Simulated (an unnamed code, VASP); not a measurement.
# Cross-check of NbGe2P4 (NbGe2P4 bilayer, AB) between VASP and the unnamed code, part 2 of 2

Aim: how closely do two programs agree when they are given the same cell, functional and k mesh? The structure shown is the start of the unnamed-code relaxation below; VASP solves that cell, so the two are compared at the walk's first step.

VASP 6.6.1 and the unnamed code.

So far: Set-up; the unnamed code: relaxation, PBEsol with D3(BJ).

## 3. VASP: single point, PBEsol with D3(BJ), start cell

Level of this step: PBEsol with D3(BJ), zero-moment start; plane waves and PAW (P, Ge_d, Nb_sv) (VASP).

The same cell, functional, mesh and smearing now go to VASP, with its own data sets.

Lines of VASP's logs that name or quote its potential files are left out.

INCAR

```
SYSTEM = NbGe2P4
PREC = Accurate
ENCUT = 410
EDIFF = 1E-06
NELM = 200
ISMEAR = -1
SIGMA = 0.05
LREAL = .FALSE.
ALGO = Normal
GGA = PS
IVDW = 12
NBANDS = 82
ISPIN = 2
MAGMOM = -0 0 0 0 0 0 0 -0 -0 -0 -0 -0 -0 -0
LASPH = .TRUE.
LMAXMIX = 4
LORBIT = 11
LWAVE = .FALSE.
LCHARG = .FALSE.
ISIF = 2
LDIPOL = .TRUE.
IDIPOL = 3
DIPOL = 0.5 0.5 0.5
LVHAR = .TRUE.
GGA_COMPAT = .FALSE.
NELMDL = -8
KPAR = 4
```

POSCAR

```
NbGe2P4
1.0
    3.5800000000      0.0000000000      0.0000000000
   -1.7900000000      3.1003710000      0.0000000000
    0.0000000000      0.0000000000     72.6226060000
P Ge Nb
8 4 2
Direct
    0.0000000000      0.0000000000      0.3566382622
    0.3333333333      0.6666666667      0.3973083670
    0.3333333333      0.6666666667      0.4372981878
    0.0000000000      0.0000000000      0.4779682927
    0.3333333333      0.6666666667      0.5220317073
    0.6666666667      0.3333333333      0.5627018122
    0.6666666667      0.3333333333      0.6026916330
    0.3333333333      0.6666666667      0.6433617378
    0.3333333333      0.6666666667      0.3670147695
    0.3333333333      0.6666666667      0.4675917854
    0.6666666667      0.3333333333      0.5324082146
    0.6666666667      0.3333333333      0.6329852305
    0.0000000000      0.0000000000      0.4173032706
    0.3333333333      0.6666666667      0.5826967157
```

KPOINTS

```
Automatic mesh
0
Gamma
12 12 1
0 0 0
```

PAW data sets: P, Ge_d and Nb_sv (PBE family, release 64).

Started as:

```console
$ mpirun -np 4 vasp_std
```

Numbers of over 12 decimals in the logs are rounded to 6 here.

The log of the run:

```text
[banner, memory and clock lines left out]
running    4 mpi-ranks, on    1 nodes
 distrk:  each k-point on    1 cores,    4 groups
 distr:  one band on    1 cores,    1 groups

 POSCAR found type information on POSCAR P GeNb
 POSCAR found :  3 types and      14 ions
|                                                                             |
|               ----> ADVICE to this user running VASP <----                  |
|                                                                             |
|     You enforced a specific xc type in the INCAR file but a different       |
|     [... a line on the potential file left out ...]
|     I HOPE YOU KNOW WHAT YOU ARE DOING!                                     |
|                                                                             |

 LDA part: xc-table for (Slater+PW92), standard interpolation
|                                                                             |
|           W    W    AA    RRRRR   N    N  II  N    N   GGGG   !!!           |
|           W    W   A  A   R    R  NN   N  II  NN   N  G    G  !!!           |
|           W    W  A    A  R    R  N N  N  II  N N  N  G       !!!           |
|           W WW W  AAAAAA  RRRRR   N  N N  II  N  N N  G  GGG   !            |
|           WW  WW  A    A  R   R   N   NN  II  N   NN  G    G                |
|           W    W  A    A  R    R  N    N  II  N    N   GGGG   !!!           |
|                                                                             |
|     One of the lattice vectors is very long (>50 A), but AMIN is rather     |
|     large. This can spoil convergence since charge sloshing might occur     |
|     along the long lattice vector. If problems with convergence are         |
|     observed, try to decrease AMIN to a smaller value (e.g. 0.01).          |
|     Note: This warning only applies if the self-consistency cycle is        |
|     used.                                                                   |
|                                                                             |

 POSCAR, INCAR and KPOINTS ok, starting setup
 FFT: planning ... GRIDC
 FFT: planning ... GRID_SOFT
 FFT: planning ... GRID
 WAVECAR not read
 entering main loop
       N       E                     dE             d eps       ncg     rms          rms(c)
DAV:   1     0.120596586805E+04    0.12060E+04   -0.49264E+04  8052   0.151E+03
DAV:   2     0.104152561234E+03   -0.11018E+04   -0.10508E+04  7282   0.428E+02
DAV:   3    -0.778277949689E+02   -0.18198E+03   -0.17868E+03  9274   0.170E+02
DAV:   4    -0.917361289302E+02   -0.13908E+02   -0.13681E+02  8984   0.504E+01
DAV:   5    -0.927848993555E+02   -0.10488E+01   -0.10442E+01 10976   0.106E+01
DAV:   6    -0.928151785460E+02   -0.30279E-01   -0.30253E-01 10440   0.171E+00
DAV:   7    -0.928166935124E+02   -0.15150E-02   -0.15146E-02 10568   0.362E-01
DAV:   8    -0.928167763443E+02   -0.82832E-04   -0.82823E-04 10416   0.742E-02    0.184E+01
DAV:   9    -0.891293698869E+02    0.36874E+01   -0.11281E+01  8504   0.134E+01    0.939E+00
DAV:  10    -0.934142727963E+02   -0.42849E+01   -0.28141E+01  9528   0.133E+01    0.917E+00
DAV:  11    -0.206435223298E+03   -0.11302E+03   -0.48357E+02  9268   0.306E+01    0.322E+01
DAV:  12    -0.854249043792E+02    0.12101E+03   -0.30815E+02 10140   0.294E+01    0.597E+00
DAV:  13    -0.885598200880E+02   -0.31349E+01   -0.42214E+01  7968   0.123E+01    0.283E+00
DAV:  14    -0.885719705844E+02   -0.12150E-01   -0.55375E+00  8376   0.703E+00    0.229E+00
[...]
DAV:  44    -0.883054732759E+02   -0.11274E-04   -0.44099E-06  6416   0.767E-03    0.163E-02
DAV:  45    -0.883054898515E+02   -0.16576E-04   -0.39548E-06  5414   0.661E-03    0.136E-02
DAV:  46    -0.883054971803E+02   -0.73288E-05   -0.20139E-06  5776   0.590E-03    0.842E-03
DAV:  47    -0.883055012187E+02   -0.40384E-05   -0.18806E-06  5658   0.465E-03    0.487E-03
DAV:  48    -0.883055045872E+02   -0.33684E-05   -0.37915E-07  4702   0.307E-03    0.491E-03
DAV:  49    -0.883055078238E+02   -0.32367E-05   -0.37402E-07  4630   0.219E-03    0.394E-03
DAV:  50    -0.883055093318E+02   -0.15080E-05   -0.30647E-07  4398   0.348E-03    0.373E-03
DAV:  51    -0.883055099324E+02   -0.60054E-06   -0.20168E-07  3872   0.147E-03
   1 F= -.92904378E+02 E0= -.92884999E+02  d E =-.387580E-01  mag=     0.0003
```

OUTCAR, selected parts (step 3):

```text
ion  position               nearest neighbor table
   1  0.000  0.000  0.357-   9 2.20   9 2.20   9 2.20
   2  0.333  0.667  0.397-   9 2.20  13 2.53  13 2.53  13 2.53   3 2.90
   3  0.333  0.667  0.437-  10 2.20  13 2.53  13 2.53  13 2.53   2 2.90
   4  0.000  0.000  0.478-  10 2.20  10 2.20  10 2.20
   5  0.333  0.667  0.522-  11 2.20  11 2.20  11 2.20
   6  0.667  0.333  0.563-  11 2.20  14 2.53  14 2.53  14 2.53   7 2.90
   7  0.667  0.333  0.603-  12 2.20  14 2.53  14 2.53  14 2.53   6 2.90
   8  0.333  0.667  0.643-  12 2.20  12 2.20  12 2.20
   9  0.333  0.667  0.367-   1 2.20   1 2.20   1 2.20   2 2.20
  10  0.333  0.667  0.468-   4 2.20   4 2.20   4 2.20   3 2.20
  11  0.667  0.333  0.532-   5 2.20   5 2.20   5 2.20   6 2.20
  12  0.667  0.333  0.633-   8 2.20   8 2.20   8 2.20   7 2.20
  13  0.000  0.000  0.417-   2 2.53   2 2.53   2 2.53   3 2.53   3 2.53   3 2.53
  14  0.333  0.667  0.583-   6 2.53   6 2.53   6 2.53   7 2.53   7 2.53   7 2.53

  LATTYP: Found a hexagonal cell.
 ALAT       =     3.5800000000
 C/A-ratio  =    20.2856441341

 Subroutine GETGRP returns: Found  6 space group operations
 (whereof  6 operations were pure point group operations)

The static configuration has the point symmetry C_3v.

 Found     19 irreducible k-points:

   k-points           NKPTS =     19   k-points in BZ     NKDIM =     19   number of bands    NBANDS=     82

   dimension x,y,z NGX =    24 NGY =   24 NGZ =  480
   dimension x,y,z NGXF=    48 NGYF=   48 NGZF=  960

   ENCUT  =  410.0 eV  30.13 Ry    5.49 a.u.   5.91  5.91119.90*2*pi/ulx,y,z

   NELECT =     122.0000    total number of electrons

 k-points in reciprocal lattice and weights: Automatic mesh
   0.00000000  0.00000000  0.00000000       0.007
   0.08333333  0.00000000  0.00000000       0.042
   0.16666667  0.00000000  0.00000000       0.042
   0.25000000  0.00000000  0.00000000       0.042
   0.33333333  0.00000000  0.00000000       0.042
   0.41666667  0.00000000  0.00000000       0.042
   0.50000000  0.00000000  0.00000000       0.021
   0.08333333  0.08333333  0.00000000       0.042
   0.16666667  0.08333333  0.00000000       0.083
[...]
0.33333333  0.25000000  0.00000000       0.083
   0.33333333  0.33333333  0.00000000       0.014

 dipolmoment           0.000000      0.000000      0.000174 electrons x Angstroem

 average (electrostatic) potential at core
       1 -90.0061       2 -89.0812       3 -89.1051       4 -90.1181       5 -90.0932
       6 -89.0992       7 -89.0765       8 -90.0015       9 -80.9060      10 -80.9581
      11 -80.9300      12 -80.9011      13 -89.5135      14 -89.5068

 E-fermi :  -1.4150

 spin component 1
 k-point     1 :       0.0000    0.0000    0.0000
  band No.  band energies     occupation
    ...
     56      -2.0030      0.99999
     57      -2.0030      0.99999
     58      -1.9956      0.99999
     59      -1.9956      0.99999
     60      -1.4541      0.68592
     61      -1.1513      0.00509
     62      -0.8313      0.00001
     63      -0.0221      0.00000
     64       0.0385      0.00000
     65       0.3403      0.00000
    ...

 k-point     2 :       0.0833    0.0000    0.0000
  band No.  band energies     occupation
    ...
     55      -2.3014      1.00000
     56      -2.1544      1.00000
     57      -2.1252      1.00000
     58      -2.1174      1.00000
     59      -1.8283      0.99974
     60      -1.3953      0.40238
     61      -0.9813      0.00017
     62      -0.7449      0.00000
     63       0.3616      0.00000
     64       0.4337      0.00000
    ...

 k-point     3 :       0.1667    0.0000    0.0000
  band No.  band energies     occupation
    ...
     56      -2.4919      1.00000
     57      -2.4197      1.00000
     58      -2.4111      1.00000
     59      -1.9635      0.99998
     60      -1.6195      0.98352
     61      -1.1473      0.00470
     62      -1.0915      0.00155
     63       0.2216      0.00000
     64       0.3064      0.00000
     65       0.3108      0.00000
    ...

 k-point     4 :       0.2500    0.0000    0.0000
  band No.  band energies     occupation
    ...
     58      -2.6556      1.00000
     59      -2.2757      1.00000
     60      -1.9831      0.99999
     61      -1.5379      0.92107
     62      -1.5038      0.85519
     63      -0.1883      0.00000
     64      -0.1044      0.00000
     65      -0.0653      0.00000
     66      -0.0171      0.00000
     67       1.4417      0.00000
    ...

 k-point     5 :       0.3333    0.0000    0.0000
  band No.  band energies     occupation
    ...
     58      -2.3157      1.00000
     59      -2.2594      1.00000
     60      -2.2508      1.00000
     61      -1.7471      0.99870
     62      -1.7254      0.99799
     63      -0.5700      0.00000
     64      -0.4867      0.00000
     65      -0.4176      0.00000
     66      -0.3763      0.00000
     67       1.2520      0.00000
    ...

 k-point     6 :       0.4167    0.0000    0.0000
  band No.  band energies     occupation
    ...
     58      -2.5620      1.00000
     59      -1.9317      0.99997
     60      -1.9213      0.99996
     61      -1.8749      0.99990
     62      -1.8367      0.99978
     63      -0.7566      0.00000
     64      -0.6707      0.00000
     65      -0.6456      0.00000
     66      -0.6296      0.00000
     67       1.1200      0.00000
    ...

 Edisp (eV)   -4.59887

  Total       4.44187     4.44187    20.47155     0.00000     0.00000     0.00000
  in kB       8.82892     8.82892    40.69047     0.00000     0.00000     0.00000
  external pressure =       19.45 kB  Pullay stress =        0.00 kB

  energy-cutoff  :      410.00
  volume of cell :      806.06
      direct lattice vectors                 reciprocal lattice vectors
     3.580000000  0.000000000  0.000000000     0.279329609  0.161271022  0.000000000
    -1.790000000  3.100371000  0.000000000     0.000000000  0.322542044  0.000000000
     0.000000000  0.000000000 72.622606000     0.000000000  0.000000000  0.013769817

 POSITION                                       TOTAL-FORCE (eV/Angst)
 -----------------------------------------------------------------------------------
      0.00000      0.00000     25.90000         0.000000     -0.000000     -2.957348
     -0.00000      2.06691     28.85357         0.000000     -0.000000      2.026768
     -0.00000      2.06691     31.75773        -0.000000     -0.000000     -1.986536
      0.00000      0.00000     34.71130         0.000000     -0.000000      3.070127
     -0.00000      2.06691     37.91130         0.000000     -0.000000     -3.072623
      1.79000      1.03346     40.86487         0.000000     -0.000000      1.997890
      1.79000      1.03346     43.76904         0.000000     -0.000000     -2.036515
     -0.00000      2.06691     46.72261         0.000000     -0.000000      2.957017
     -0.00000      2.06691     26.65357        -0.000000     -0.000000      1.248590
     -0.00000      2.06691     33.95773        -0.000000     -0.000000     -1.186914
      1.79000      1.03346     38.66487        -0.000000     -0.000000      1.166982
      1.79000      1.03346     45.96904        -0.000000     -0.000000     -1.250277
      0.00000      0.00000     30.30565        -0.000000      0.000000      0.021699
     -0.00000      2.06691     42.31695        -0.000000     -0.000000      0.001142
 -----------------------------------------------------------------------------------
    total drift:                               -0.000002     -0.000002     -0.000229

  FREE ENERGIE OF THE ION-ELECTRON SYSTEM (eV)
  ---------------------------------------------------
  free  energy   TOTEN  =       -92.9043779775 eV

  energy  without entropy=      -92.8656199850  energy(sigma->0) =      -92.88499898

 vacuum level on the upper side and lower side of the slab         3.917         3.915

 total charge
# of ion       s       p       d       tot
------------------------------------------
    1        1.039   1.547   0.000   2.586
    2        1.029   1.519   0.000   2.549
    3        1.029   1.519   0.000   2.548
    4        1.041   1.540   0.000   2.581
    5        1.042   1.538   0.000   2.580
    6        1.030   1.518   0.000   2.548
    7        1.029   1.519   0.000   2.549
    8        1.039   1.547   0.000   2.586
    9        1.103   1.439  10.146  12.688
   10        1.104   1.439  10.145  12.688
   11        1.104   1.442  10.144  12.691
   12        1.103   1.439  10.146  12.688
   13        2.159   6.027   2.447  10.633
   14        2.158   6.027   2.448  10.633
--------------------------------------------------
tot         17.012  30.062  45.475  92.549

 magnetization (x)
# of ion       s       p       d       tot
------------------------------------------
    1       -0.000  -0.000   0.000  -0.000
    2       -0.000  -0.000   0.000  -0.000
    3       -0.000   0.000   0.000   0.000
    4       -0.000  -0.000   0.000  -0.000
    5       -0.000   0.000   0.000   0.000
    6       -0.000   0.000   0.000   0.000
    7       -0.000  -0.000   0.000  -0.000
    8       -0.000  -0.000   0.000  -0.000
    9       -0.000  -0.000   0.000  -0.000
   10        0.000  -0.000   0.000  -0.000
   11       -0.000  -0.000   0.000  -0.000
   12       -0.000   0.000   0.000   0.000
   13       -0.000  -0.000   0.000   0.000
   14       -0.000   0.000   0.000   0.000
--------------------------------------------------
tot         -0.000  -0.000   0.000   0.000

[... 5 further parts left out ...]
```

## 4. Differences

Known differences besides the potentials themselves: the unnamed code cuts the interaction across the vacuum, VASP repeats the sheet with a dipole correction (LDIPOL); the cutoff is 420 eV in the unnamed code and 410 eV in VASP; the unnamed code makes its cores anew for this functional, VASP keeps those of its PBE data sets. Total energies have different zeros and are not compared.

Forces on 8 of the 14 atoms, those with the largest forces and the largest differences (eV/Å; atoms numbered as in POSCAR):

```csv
atom,"unnamed code x, y, z","VASP x, y, z"
P1,"0.000, 0.000, -2.964","0.000, 0.000, -2.957"
P2,"0.000, 0.000, 2.053","0.000, 0.000, 2.027"
P3,"0.000, 0.000, -2.012","0.000, 0.000, -1.987"
P4,"0.000, 0.000, 3.081","0.000, 0.000, 3.070"
P5,"0.000, 0.000, -3.084","0.000, 0.000, -3.073"
P6,"0.000, 0.000, 2.023","0.000, 0.000, 1.998"
P7,"0.000, 0.000, -2.062","0.000, 0.000, -2.037"
P8,"0.000, 0.000, 2.964","0.000, 0.000, 2.957"
```

The forces differ by 9.4 meV/Å r.m.s., which is 0.8 % of the r.m.s. force of 1.180 eV/Å (both taken over all components). At the cell compared the moments add up to 0.51 μB in the unnamed code and 0.00 μB in VASP, so unlike magnetic states are compared. Where the cell holds vacuum, a pressure given here is an average over it and none of the material.

## 5. Results

```
r.m.s. force difference (single point, PBEsol with D3(BJ), start cell) : 0.80 % of the r.m.s. force
```

What this shows: The r.m.s. force difference is 0.80 % of the r.m.s. force (single point, PBEsol with D3(BJ), start cell), within the 3 % picked in this series as the mark of a large difference. The single point, PBEsol with D3(BJ), start cell pair compares unlike magnetic states, so its differences don't measure the programs. Such differences can come from data sets, numerical settings and the points named under the comparisons, not from the functional's error against experiment.

[Lines on the potential files, build, host, timing and source positions are cut from VASP's logs without a mark.]

[Logs are printed without paths, hosts, clocks, repeated set-up lines and the standing remarks that a program may print on its own settings, such as how far it seeks lower states.]

[Hosts, paths, dates, database ids (printed as entryN), source tags and the programs' standing remarks are cut or masked in the printed files.]

[VASP runs that did not converge can be left out without a line of their own.]
